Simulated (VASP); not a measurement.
Method: optB88-vdW, VASP's PBE PAW potentials (set 64) (plane waves; VASP).

Input for VASP

### INCAR
```
SYSTEM=Mg2Ge
PREC=Accurate; ENCUT=520; LREAL=.FALSE.
LASPH=.TRUE.
EDIFF=1E-6; NELM=100; ALGO=Normal
LMAXMIX=4
ISMEAR=0; SIGMA=0.05
GGA=BO; LUSE_VDW=.TRUE.; AGGAC=0.0
PARAM1=0.1833333333; PARAM2=0.22
IBRION=2; NSW=60; ISIF=3
EDIFFG=-0.02
LWAVE=.FALSE.; LCHARG=.FALSE.
```

KPOINTS:
```
Automatic mesh
0
Gamma
6 6 6
0 0 0
```

**POSCAR**
```
Mg2Ge
1
   -0.0000000000     3.1899238299     3.1899238299
    3.1899238299     0.0000000000     3.1899238299
    3.1899238299     3.1899238299    -0.0000000000
Mg Ge
2 1
Direct
  0.2500000000   0.2500000000   0.2500000000
  0.7500000000   0.7500000000   0.7500000000
  0.0000000000   0.0000000000   1.0000000000
```

POTCAR, in this order: Mg Ge_d (PBE.64 set). Program: vasp_std.

Output of the run:

OSZICAR:
```
       N       E                     dE             d eps       ncg     rms          rms(c)
DAV:   1     0.892060238396E+02    0.89206E+02   -0.91239E+03   436   0.242E+03
DAV:   2     0.883635810059E+01   -0.80370E+02   -0.76640E+02   426   0.451E+02
DAV:   3    -0.222723136460E+01   -0.11064E+02   -0.10763E+02   526   0.106E+02
DAV:   4    -0.253891277620E+01   -0.31168E+00   -0.31160E+00   461   0.184E+01
DAV:   5    -0.254566692724E+01   -0.67542E-02   -0.67539E-02   529   0.304E+00    0.338E+00
DAV:   6    -0.205317825058E+01    0.49249E+00   -0.82531E-01   521   0.602E+00    0.171E+00
DAV:   7    -0.197755840921E+01    0.75620E-01   -0.34848E-01   516   0.387E+00    0.586E-01
DAV:   8    -0.198280409290E+01   -0.52457E-02   -0.24518E-02   501   0.279E+00    0.147E-01
DAV:   9    -0.198290977462E+01   -0.10568E-03   -0.19456E-03   516   0.863E-01    0.267E-02
DAV:  10    -0.198294690426E+01   -0.37130E-04   -0.87548E-05   441   0.779E-02    0.128E-02
DAV:  11    -0.198295310433E+01   -0.62001E-05   -0.12366E-05   491   0.254E-02    0.215E-03
DAV:  12    -0.198295341839E+01   -0.31405E-06   -0.10712E-06   343   0.912E-03
   1 F= -.19829534E+01 E0= -.19829533E+01  d E =-.198295E+01
```

**OUTCAR**
```
------------------------ aborting loop because EDIFF is reached ----------------------------------------
  FORCE on cell =-STRESS in cart. coord.  units (eV):
  Direction    XX          YY          ZZ          XY          YZ          ZX
  --------------------------------------------------------------------------------------
  Total       -0.0359999     -0.0359999     -0.0359999     -0.0000000      0.0000000      0.0000000
  in kB       -0.8884666     -0.8884666     -0.8884666     -0.0000000      0.0000000      0.0000000
  external PRESSURE =      -0.8884666 kB  Pullay stress =       0.0000000 kB
  volume of cell :       64.92
      direct lattice vectors                 reciprocal lattice vectors
     0.000000000  3.189923830  3.189923830    -0.156743555  0.156743555  0.156743555
     3.189923830  0.000000000  3.189923830     0.156743555 -0.156743555  0.156743555
     3.189923830  3.189923830  0.000000000     0.156743555  0.156743555 -0.156743555
  FREE ENERGIE OF THE ION-ELECTRON SYSTEM (eV)
  ---------------------------------------------------
  free  energy   TOTEN  =        -1.9829534184 eV

  energy  without entropy=       -1.9829532086  energy(sigma->0) =       -1.98295331

 reached required accuracy - stopping structural energy minimisation
```
(Selected blocks of OUTCAR.)

The compound is Mg2Ge in the antifluorite structure. It was relaxed first. The start is the result of an earlier pass.
